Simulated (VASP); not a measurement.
All values below come from PBEsol GGA, VASP's PBE PAW potentials (set 64) (plane waves; VASP 6.6.1).

The input files of a VASP run:

**INCAR**
```
! general
SYSTEM   =  SnTe
PREC     =  Accurate
ENCUT    =  500   ! plane-wave cut-off (eV)
LREAL    =  .FALSE.   ! projection in real space or not
LASPH    =  .TRUE.

! electronic loop
EDIFF    =  1E-6   ! SCF stop (eV)
NELM     =  100   ! most electronic steps
ALGO     =  Normal
LMAXMIX  =  4

! smearing
ISMEAR   =  1   ! Methfessel-Paxton
SIGMA    =  0.1   ! width (eV)

! functional
GGA      =  PS   ! PBEsol

! ions
IBRION   =  2   ! conjugate gradients
NSW      =  40   ! most ionic steps
ISIF     =  3
EDIFFG   =  -0.02   ! ionic stop
PSTRESS  =  450   ! kbar

! output
LWAVE    =  .FALSE.
LCHARG   =  .FALSE.
```

KPOINTS:
```
Automatic mesh
0
Gamma
11 11 11
0 0 0
```

File POSCAR:
```
SnTe
1
   -0.0000000000     2.7532613740     2.7532613740
    2.7532613740    -0.0000000000     2.7532613740
    2.7532613740     2.7532613740     0.0000000000
Sn Te
1 1
Direct
  0.0000000000   0.0000000000   0.0000000000
  0.5000000000   0.5000000000   0.5000000000
```

POTCAR, in this order: Sn_d Te (PBE.64 set). Program: vasp_std.

Unless said otherwise, spin-orbit coupling is left out, though it shifts the bands of the heavy elements here.

**Question.** Estimate the energy per atom (σ→0) and band gap (on the k-mesh).

**Answer.** 
| Quantity | Value |
|---|---|
| energy per atom (σ→0) | -3162 meV/atom |
| band gap (on the k-mesh) | none (metal, semimetal or under 0.01 eV) |

OSZICAR:
```
...
DAV:   4    -0.638031477960E+01   -0.20414E+00   -0.20406E+00  1768   0.153E+01
DAV:   5    -0.638818725846E+01   -0.78725E-02   -0.78724E-02  2316   0.286E+00    0.119E+01
DAV:   6    -0.634565611830E+01    0.42531E-01   -0.15661E-02  2178   0.173E+00    0.726E+00
DAV:   7    -0.632382664182E+01    0.21829E-01   -0.18323E-02  2084   0.162E+00    0.185E-01
DAV:   8    -0.632358642500E+01    0.24022E-03   -0.15728E-03  2106   0.590E-01    0.813E-02
DAV:   9    -0.632359473042E+01   -0.83054E-05   -0.97151E-05  1894   0.706E-02    0.326E-02
DAV:  10    -0.632359426338E+01    0.46704E-06   -0.49636E-06  2030   0.305E-02
   1 F= 0.54003637E+01 E0= 0.54003342E+01  d E =0.540036E+01
```

The structure was generated: SnTe was put into the rock salt type (Fm-3m), which need not be its known phase. It was relaxed first under an external pressure of 45 GPa. F and E0 in the last line of OSZICAR include the pV term of this pressure; the energy in the table doesn't.
